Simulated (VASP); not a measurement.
Output of a VASP run:

### OSZICAR
```
...
DAV:   6    -0.322672287708E+02    0.34214E+01   -0.12252E+01  2508   0.295E+01    0.484E+00
DAV:   7    -0.320354672027E+02    0.23176E+00   -0.11709E+00  2184   0.673E+00    0.294E+00
DAV:   8    -0.320011933138E+02    0.34274E-01   -0.14791E-01  1992   0.278E+00    0.906E-01
DAV:   9    -0.320000833654E+02    0.11099E-02   -0.18236E-02  2194   0.968E-01    0.244E-01
DAV:  10    -0.320011826317E+02   -0.10993E-02   -0.28424E-03  2046   0.433E-01    0.128E-01
DAV:  11    -0.320013702945E+02   -0.18766E-03   -0.32156E-04  2040   0.148E-01    0.401E-02
DAV:  12    -0.320014127681E+02   -0.42474E-04   -0.10121E-04  2050   0.662E-02    0.101E-02
DAV:  13    -0.320014140095E+02   -0.12415E-05   -0.86655E-06  2104   0.231E-02    0.609E-03
DAV:  14    -0.320014138554E+02    0.15414E-06   -0.63532E-07  1592   0.580E-03
   1 F= -.32001414E+02 E0= -.32001414E+02  d E =-.320014E+02
       N       E                     dE             d eps       ncg     rms          rms(c)
DAV:   1    -0.320024010483E+02   -0.98704E-03   -0.50344E-02  2044   0.255E+00    0.180E-01
DAV:   2    -0.320018300522E+02    0.57100E-03   -0.17713E-03  2074   0.423E-01    0.804E-02
DAV:   3    -0.320017059859E+02    0.12407E-03   -0.42435E-04  2202   0.204E-01    0.260E-02
DAV:   4    -0.320016952243E+02    0.10762E-04   -0.22549E-05  2058   0.399E-02    0.119E-02
DAV:   5    -0.320016923570E+02    0.28673E-05   -0.14104E-06  1194   0.143E-02    0.240E-03
DAV:   6    -0.320016922430E+02    0.11399E-06   -0.55833E-07   908   0.120E-02
   2 F= -.32001692E+02 E0= -.32001692E+02  d E =-.278388E-03
       N       E                     dE             d eps       ncg     rms          rms(c)
DAV:   1    -0.320036410310E+02   -0.19487E-02   -0.12614E-01  2048   0.404E+00    0.285E-01
DAV:   2    -0.320022033532E+02    0.14377E-02   -0.43979E-03  2074   0.666E-01    0.127E-01
DAV:   3    -0.320018940930E+02    0.30926E-03   -0.10591E-03  2212   0.321E-01    0.410E-02
DAV:   4    -0.320018673979E+02    0.26695E-04   -0.56697E-05  2070   0.630E-02    0.187E-02
DAV:   5    -0.320018603557E+02    0.70421E-05   -0.41669E-06  1760   0.227E-02    0.403E-03
DAV:   6    -0.320018600038E+02    0.35197E-06   -0.15320E-06  1084   0.157E-02
   3 F= -.32001860E+02 E0= -.32001860E+02  d E =-.446148E-03
       N       E                     dE             d eps       ncg     rms          rms(c)
DAV:   1    -0.320018789809E+02   -0.18625E-04   -0.54172E-02  2118   0.256E+00    0.144E-01
DAV:   2    -0.320016665651E+02    0.21242E-03   -0.12272E-03  2346   0.397E-01    0.796E-02
DAV:   3    -0.320015727695E+02    0.93796E-04   -0.15564E-04  2302   0.175E-01    0.204E-02
DAV:   4    -0.320015641909E+02    0.85785E-05   -0.20803E-05  2112   0.364E-02    0.622E-03
DAV:   5    -0.320015632928E+02    0.89811E-06   -0.12259E-06  1000   0.984E-03
   4 F= -.32001563E+02 E0= -.32001563E+02  d E =0.296711E-03
       N       E                     dE             d eps       ncg     rms          rms(c)
DAV:   1    -0.320020717225E+02   -0.50753E-03   -0.31009E-02  2124   0.193E+00    0.109E-01
DAV:   2    -0.320019493060E+02    0.12242E-03   -0.70332E-04  2356   0.300E-01    0.607E-02
DAV:   3    -0.320018956049E+02    0.53701E-04   -0.88703E-05  2296   0.133E-01    0.156E-02
DAV:   4    -0.320018905106E+02    0.50944E-05   -0.11906E-05  2130   0.276E-02    0.468E-03
DAV:   5    -0.320018900344E+02    0.47621E-06   -0.71422E-07   966   0.743E-03
   5 F= -.32001890E+02 E0= -.32001890E+02  d E =-.300306E-04
```

File OUTCAR:
```
------------------------ aborting loop because EDIFF is reached ----------------------------------------
  FORCE on cell =-STRESS in cart. coord.  units (eV):
  Direction    XX          YY          ZZ          XY          YZ          ZX
  --------------------------------------------------------------------------------------
  Total        0.0029104     -0.0105896     -0.0392548      0.0000000      0.0000000      0.0035406
  in kB        0.0722986     -0.2630567     -0.9751321      0.0000000      0.0000000      0.0879531
  external PRESSURE =      -0.3886301 kB  Pullay stress =       0.0000000 kB
  volume of cell :       64.50
      direct lattice vectors                 reciprocal lattice vectors
     2.500957421 -2.476247550  0.003134215     0.199833870 -0.201918423  0.071469233
     2.500957421  2.476247550  0.003134215     0.199833870  0.201918423  0.071469233
    -1.861509334  0.000000000  5.204933641    -0.000240665  0.000000000  0.192039336
 POSITION                                       TOTAL-FORCE (eV/Angst)
 -----------------------------------------------------------------------------------
      0.33850      0.00000      3.59524        -0.000369     -0.000000     -0.010811
      2.80190      0.00000      1.61596         0.000369     -0.000000      0.010811
      0.00000      0.00000      0.00000         0.000000      0.000000     -0.000000
      0.35951      0.00000      1.18896         0.010776     -0.000000     -0.010328
      2.78089      0.00000      4.02225        -0.010776     -0.000000      0.010328
 -----------------------------------------------------------------------------------
    total drift:                                0.000000      0.000000     -0.000000
  FREE ENERGIE OF THE ION-ELECTRON SYSTEM (eV)
  ---------------------------------------------------
  free  energy   TOTEN  =       -32.0018900344 eV

  energy  without entropy=      -32.0018900343  energy(sigma->0) =      -32.00189003

 reached required accuracy - stopping structural energy minimisation
```
(Selected blocks of OUTCAR.)

File POSCAR:
```
Na2CN2
1
    2.4942166881    -2.4720801279     0.0017126513
    2.4942166881     2.4720801279     0.0017126513
   -1.8594392308     0.0000000000     5.1964918362
Na C N
2 1 2
Direct
  0.3248502981   0.3248502981   0.6910271805
  0.6751497019   0.6751497019   0.3089728195
  1.0000000000   1.0000000000   0.0000000000
  0.1566444531   0.1566444531   0.2288931403
  0.8433555469   0.8433555469   0.7711068597
```

Write an INCAR and KPOINTS that could have produced this output.

One answer among several that fit: the input of the run itself, PBEsol GGA, plane waves, VASP's PBE PAW potentials (set 64).

### INCAR
```
SYSTEM = Na2CN2
PREC = Accurate
ENCUT = 520
EDIFF = 1E-6
NELM = 100
ALGO = Normal
LREAL = .FALSE.
LASPH = .TRUE.
ISMEAR = 0
SIGMA = 0.05
GGA = PS
LWAVE = .FALSE.
LCHARG = .FALSE.
IBRION = 2
ISIF = 3
NSW = 60
EDIFFG = -0.02
```

**KPOINTS**
```
kpoints
0
Gamma
  6 6 4
```

POTCAR, in this order: Na_pv C N (PBE.64 set). Program: vasp_std.

The structure comes from a computed database's Na2CN2 entry (C2/m); how it stands against other phases isn't given here. This run relaxes it. Symmetry was kept, so distortions that lower it aren't found. The start is the result of an earlier pass.
